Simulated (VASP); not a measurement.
All values below come from LDA (Ceperley-Alder, Perdew-Zunger), VASP's LDA PAW potentials (set 64) (plane waves; VASP 6.6.1).

Input for VASP

File POSCAR:
```
SnPd3
1.0
  3.9409731642   0.0000000000   0.0000000000
  0.0000000000   3.9409731642   0.0000000000
  0.0000000000   0.0000000000   3.9409731642
Sn Pd
1 3
Cart
  0.0000000000   0.0000000000   0.0000000000
  0.0000000000   1.9704865821   1.9704865821
  1.9704865821   0.0000000000   1.9704865821
  1.9704865821   1.9704865821   0.0000000000
```

### INCAR
```
SYSTEM = SnPd3
LCHARG = .FALSE.
PREC = Accurate
LASPH = .TRUE.
LWAVE = .FALSE.
LMAXMIX = 4   ! l cut-off of mixed one-centre charges
ENCUT = 400   ! plane-wave cut-off (eV)
LREAL = .FALSE.
IBRION = 2   ! conjugate gradients
ISMEAR = 1   ! Methfessel-Paxton
NSW = 60
ALGO = Normal
SIGMA = 0.1   ! width (eV)
EDIFFG = -0.02   ! ionic stop
NELM = 100   ! most electronic steps
ISIF = 3
EDIFF = 1E-6
```

**KPOINTS**
```
Regular mesh
0
Gamma
 7 7 7
0 0 0
```

POTCAR, in this order: Sn_d Pd (LDA.64 set). Program: vasp_std.

Output

**OSZICAR**
```
       N       E                     dE             d eps       ncg     rms          rms(c)
DAV:   1     0.365150719137E+03    0.36515E+03   -0.18635E+04  1058   0.195E+03
DAV:   2     0.725966364689E+01   -0.35789E+03   -0.34916E+03  1126   0.478E+02
DAV:   3    -0.257379711781E+02   -0.32998E+02   -0.31306E+02  1126   0.131E+02
DAV:   4    -0.269591781745E+02   -0.12212E+01   -0.12028E+01  1174   0.257E+01
DAV:   5    -0.269964435884E+02   -0.37265E-01   -0.37266E-01  1330   0.446E+00    0.135E+01
DAV:   6    -0.262801063167E+02    0.71634E+00   -0.29106E+00  1088   0.130E+01    0.633E+00
DAV:   7    -0.261779105749E+02    0.10220E+00   -0.22242E-01  1422   0.499E+00    0.358E+00
DAV:   8    -0.261489092144E+02    0.29001E-01   -0.73435E-02  1296   0.199E+00    0.483E-01
DAV:   9    -0.261471255968E+02    0.17836E-02   -0.57006E-03  1344   0.904E-01    0.801E-02
DAV:  10    -0.261471097952E+02    0.15802E-04   -0.25434E-04  1118   0.125E-01    0.317E-02
DAV:  11    -0.261471091350E+02    0.66022E-06   -0.12525E-05  1334   0.334E-02    0.845E-03
DAV:  12    -0.261471089897E+02    0.14533E-06   -0.15133E-06   604   0.109E-02
   1 F= -.26147109E+02 E0= -.26146600E+02  d E =-.261471E+02
```

### OUTCAR
```
------------------------ aborting loop because EDIFF is reached ----------------------------------------
  FORCE on cell =-STRESS in cart. coord.  units (eV):
  Direction    XX          YY          ZZ          XY          YZ          ZX
  --------------------------------------------------------------------------------------
  Total       -0.0609365     -0.0609365     -0.0609365     -0.0000000      0.0000000     -0.0000000
  in kB       -1.5950632     -1.5950632     -1.5950632     -0.0000000      0.0000000     -0.0000000
  external PRESSURE =      -1.5950632 kB  Pullay stress =       0.0000000 kB
  volume of cell :       61.21
      direct lattice vectors                 reciprocal lattice vectors
     3.940973164  0.000000000  0.000000000     0.253744433  0.000000000  0.000000000
     0.000000000  3.940973164  0.000000000     0.000000000  0.253744433  0.000000000
     0.000000000  0.000000000  3.940973164     0.000000000  0.000000000  0.253744433
  FREE ENERGIE OF THE ION-ELECTRON SYSTEM (eV)
  ---------------------------------------------------
  free  energy   TOTEN  =       -26.1471089897 eV

  energy  without entropy=      -26.1455822637  energy(sigma->0) =      -26.14660008

 reached required accuracy - stopping structural energy minimisation
```
(Selected blocks of OUTCAR.)

The structure comes from a computed database's SnPd3 entry (Pm-3m); how it stands against other phases isn't given here. It was relaxed first. The start is the result of an earlier pass.
